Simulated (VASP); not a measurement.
VASP input:

File POSCAR:
```
HfC
1
    0.0000000000     2.3200000000     2.3200000000
    2.3200000000     0.0000000000     2.3200000000
    2.3200000000     2.3200000000     0.0000000000
Hf C
1 1
Selective dynamics
Direct
 -0.0150862069   0.0150862069   0.0366379310 F F F
  0.5000000000   0.5000000000   0.5000000000 F F F
```

### KPOINTS
```
Automatic mesh
0
Gamma
10 10 10
0 0 0
```

**INCAR**
```
SYSTEM = HfC
PREC = Accurate
ENCUT = 520
EDIFF = 1E-6
NELM = 100
ALGO = Normal
LREAL = .FALSE.
LASPH = .TRUE.
ISMEAR = 1
SIGMA = 0.1
GGA = PE
LMAXMIX = 6
LWAVE = .FALSE.
LCHARG = .FALSE.
ISIF = 2
IBRION = 2
NSW = 40
EDIFFG = -0.01
```

POTCAR, in this order: Hf_pv C (PBE.64 set). Program: vasp_std.

Output

File standard output:
```
 POSCAR found type information on POSCAR HfC
 POSCAR found :  2 types and       2 ions
 Reading from existing POTCAR
 Reading from existing POTCAR
 LDA part: xc-table for (Slater+PW92), standard interpolation
 POSCAR, INCAR and KPOINTS ok, starting setup
 WAVECAR not read
 entering main loop
       N       E                     dE             d eps       ncg     rms          rms(c)
DAV:   1     0.230064160316E+02    0.23006E+02   -0.77917E+03  6220   0.122E+03
DAV:   2    -0.224877071721E+02   -0.45494E+02   -0.43095E+02  8056   0.215E+02
DAV:   3    -0.241817413124E+02   -0.16940E+01   -0.16720E+01  7939   0.318E+01
DAV:   4    -0.241968603180E+02   -0.15119E-01   -0.15107E-01  7453   0.319E+00
DAV:   5    -0.241970658634E+02   -0.20555E-03   -0.20552E-03  8236   0.304E-01    0.583E+01
DAV:   6    -0.210493398329E+02    0.31477E+01   -0.19832E+01  6947   0.233E+01    0.412E+01
DAV:   7    -0.209923132107E+02    0.57027E-01   -0.62554E-01  7329   0.619E+00    0.247E+01
DAV:   8    -0.209862069226E+02    0.61063E-02   -0.55349E-02  7316   0.234E+00    0.577E+00
DAV:   9    -0.209804025023E+02    0.58044E-02   -0.27900E-02  7113   0.101E+00    0.185E+00
DAV:  10    -0.209801731303E+02    0.22937E-03   -0.88541E-04  7479   0.254E-01    0.478E-01
DAV:  11    -0.209801663921E+02    0.67382E-05   -0.21394E-04  7146   0.107E-01    0.588E-02
DAV:  12    -0.209801636747E+02    0.27174E-05   -0.11731E-05  7347   0.280E-02    0.681E-02
DAV:  13    -0.209801630931E+02    0.58157E-06   -0.42771E-07  3906   0.749E-03
   1 F= -.20980163E+02 E0= -.20980197E+02  d E =-.209802E+02
 curvature:   0.00 expect dE= 0.000E+00 dE for cont linesearch  0.000E+00
 trial: gam= 0.00000 g(F)=  0.000E+00 g(S)=  0.000E+00 ort = 0.000E+00 (trialstep = 0.100E+01)
 search vector abs. value=  0.100E-09
 reached required accuracy - stopping structural energy minimisation
```

**OUTCAR**
```
------------------------ aborting loop because EDIFF is reached ----------------------------------------
  FORCE on cell =-STRESS in cart. coord.  units (eV):
  Direction    XX          YY          ZZ          XY          YZ          ZX
  --------------------------------------------------------------------------------------
  Total        0.8381090      0.2443658      0.1497413     -0.1161703      0.0000000      0.0000000
  in kB       53.7671623     15.6767869      9.6063479     -7.4526644      0.0000000      0.0000000
  external PRESSURE =      26.3500990 kB  Pullay stress =       0.0000000 kB
  volume of cell :       24.97
      direct lattice vectors                 reciprocal lattice vectors
     0.000000000  2.320000000  2.320000000    -0.215517241  0.215517241  0.215517241
     2.320000000  0.000000000  2.320000000     0.215517241 -0.215517241  0.215517241
     2.320000000  2.320000000  0.000000000     0.215517241  0.215517241 -0.215517241
 POSITION                                       TOTAL-FORCE (eV/Angst)
 -----------------------------------------------------------------------------------
      0.12000      2.37000      2.32000        -0.890361     -0.349873      0.000000
      2.32000      2.32000      2.32000         0.890361      0.349873      0.000000
 -----------------------------------------------------------------------------------
    total drift:                                0.000040      0.000021     -0.000000
  FREE ENERGIE OF THE ION-ELECTRON SYSTEM (eV)
  ---------------------------------------------------
  free  energy   TOTEN  =       -20.9801630931 eV

  energy  without entropy=      -20.9802657407  energy(sigma->0) =      -20.98019731

 reached required accuracy - stopping structural energy minimisation
```
(Selected blocks of OUTCAR.)

Problem. The run ends quietly. Is anything wrong with it?

Solution. The cause: selective dynamics freezes every atom. The run ends without an error. Against the sound run, the energy per atom (σ→0) goes up by 0.031 eV/atom; the pressure rises by 1.52 GPa; the largest force increases by 0.953 eV/Å. To mend it, correct POSCAR.
### POSCAR
```
HfC
1
    0.0000000000     2.3200000000     2.3200000000
    2.3200000000     0.0000000000     2.3200000000
    2.3200000000     2.3200000000     0.0000000000
Hf C
1 1
Direct
 -0.0150862069   0.0150862069   0.0366379310
  0.5000000000   0.5000000000   0.5000000000
```
The mended run (PBE GGA, plane waves, VASP's PBE PAW potentials (set 64)) converges, and its OSZICAR ends with
```
   6 F= -.21042482E+02 E0= -.21042596E+02  d E =-.485496E-04
```

The compound is HfC in the rock salt structure. The cell was not relaxed at this level, atoms are displaced from their ideal sites.
